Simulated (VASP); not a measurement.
VASP runs on Pt3Ti (L1_2) share one base input (PBE GGA, plane waves, VASP's PBE PAW potentials (set 64)) and change the settings named in each case.

**INCAR**
```
# general
SYSTEM   =  Pt3Ti
PREC     =  Accurate
ENCUT    =  400
LREAL    =  F
LASPH    =  T

# electronic loop
EDIFF    =  1E-6
NELM     =  100
ALGO     =  Normal
LMAXMIX  =  6

# smearing
ISMEAR   =  1
SIGMA    =  0.1

# functional
GGA      =  PE

# ions
ISIF     =  2

# output
LWAVE    =  F
LCHARG   =  F
```

**POSCAR**
```
Pt3Ti
1
    3.9984000000     0.0000000000     0.0000000000
    0.0000000000     3.9984000000     0.0000000000
    0.0000000000     0.0000000000     3.9984000000
Ti Pt
1 3
Direct
  0.0000000000   0.0000000000   0.0000000000
  0.0000000000   0.5000000000   0.5000000000
  0.5000000000   0.0000000000   0.5000000000
  0.5000000000   0.5000000000   0.0000000000
```

**KPOINTS**
```
Automatic mesh
0
Gamma
7 7 7
0 0 0
```

POTCAR, in this order: Ti_sv Pt (PBE.64 set). Program: vasp_std.

```csv
change,E(σ→0) (eV/atom),pressure (GPa),−TS (eV)
base run,-7.3691,-8.54,0.0013
"LDAU = .TRUE., LDAUJ = 0 0, LDAUL = 2 -1, LDAUTYPE = 2, LDAUU = 1.0 0",-7.1917,[?],0.0013
"LDAU = .TRUE., LDAUJ = 0 0, LDAUL = 2 -1, LDAUTYPE = 2, LDAUU = 2.0 0",-7.0177,-7.18,0.0014
"LDAU = .TRUE., LDAUJ = 0 0, LDAUL = 2 -1, LDAUTYPE = 2, LDAUU = 3.0 0",-6.8473,-6.48,0.0013
"LDAU = .TRUE., LDAUJ = 0 0, LDAUL = 2 -1, LDAUTYPE = 2, LDAUU = 4.0 0",-6.6805,-5.77,0.0013
"LDAU = .TRUE., LDAUJ = 0 0, LDAUL = 2 -1, LDAUTYPE = 2, LDAUU = 5.0 0",-6.5173,-5.05,0.0015
"LDAU = .TRUE., LDAUJ = 0 0, LDAUL = 2 -1, LDAUTYPE = 2, LDAUU = 6.0 0",-6.3579,-4.32,0.0014
"LDAU = .TRUE., LDAUJ = 0 0, LDAUL = 2 -1, LDAUTYPE = 2, LDAUU = 8.0 0",-6.0507,-2.91,-0.0004
"LDAU = .TRUE., LDAUJ = 0 0, LDAUL = 2 -1, LDAUTYPE = 2, LDAUU = 5.0 0, LMAXMIX = 2",-6.5173,-5.07,0.0015
```

Complete the blanks.

- LDAU = .TRUE., LDAUJ = 0 0, LDAUL = 2 -1, LDAUTYPE = 2, LDAUU = 1.0 0, pressure (GPa): -7.86

Energies of different potentials or functionals have different zeros. Unless said otherwise, spin-orbit coupling is left out, though it shifts the bands of the heavy elements here. The base run's pressure lies -0.57 GPa from that at 750 eV (Pulay error).

Left out are runs that ran out of time, are held back, or changed the cell or the kind of run, fixed moments of cells without a moment, rows past the twelfth, gaps on odd meshes, pressures of charged cells and columns that move by less than the noise.

The compound is Pt3Ti in the L1_2 structure. The cell was not relaxed at this level.
